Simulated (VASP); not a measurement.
Input of a VASP 6.6.1 run:

INCAR

```
SYSTEM = TmTa
PREC     = Accurate       ! precision mode
ENCUT    = 520            ! plane-wave cutoff, eV
EDIFF    = 1E-6           ! SCF threshold, eV
ISMEAR   = -1             ! smearing method
SIGMA    = 0.1            ! smearing width, eV
LREAL    = .FALSE.        ! projectors in reciprocal space
LASPH    = .TRUE.         ! aspherical terms in the spheres
NELM     = 100            ! most SCF steps
ALGO     = Normal         ! electronic algorithm
ISIF     = 2              ! what is computed and relaxed
LWAVE    = .FALSE.        ! write WAVECAR
LCHARG   = .FALSE.        ! write CHGCAR
GGA      = PE             ! functional
NBANDS   = 24             ! bands
```

KPOINTS

```
Automatic mesh
0
Gamma
  5 5 5
  0.5 0 0.5
```

Contents of POSCAR:

```
TmTa
1.0
    3.3590690000      0.0700990000      0.0769680000
    0.0700990000      3.3636730000     -0.0114400000
    0.0769680000     -0.0114400000      3.3943460000
Ta Tm
1 1
Direct
    0.5086210000      0.4975580000      0.5054110000
    0.9765970000      0.9846410000      0.0026870000
```

Potentials or basis: VASP PAW PBE potentials, release 64 (Ta_pv, Tm).

Launch:

```bash
$ cat potpaw_PBE.64/Ta_pv/POTCAR potpaw_PBE.64/Tm/POTCAR > POTCAR
$ mpirun -np 1 vasp_std > vasp.out
```

Q: What does it give for the band gap on the k mesh?

A: None (metal or under the smearing width).

Q: Predict the largest force.

A: 0.747 eV/Å.

Q: Predict the pressure.

A: 14.5 GPa.

Forces on the atoms (eV/Å):
```
Ta  -0.707 -0.243  0.005
Tm   0.707  0.243 -0.005
```

Caveat: the k mesh is coarse (spacing up to 0.37 Å⁻¹), so the values aren't converged; without U or exact exchange the f levels are misplaced, which can close gaps and shift moments and volumes. Spin polarisation is off, so any magnetic state and its effect on volume and gap are missing.

Run time: the PBE single point behind this (2 atoms in its input) needed 1.8 min of wall time on one MPI rank of Intel Xeon Platinum 8259CL (Skylake/Cascade Lake). The host was shared with other jobs, which can slow a run.
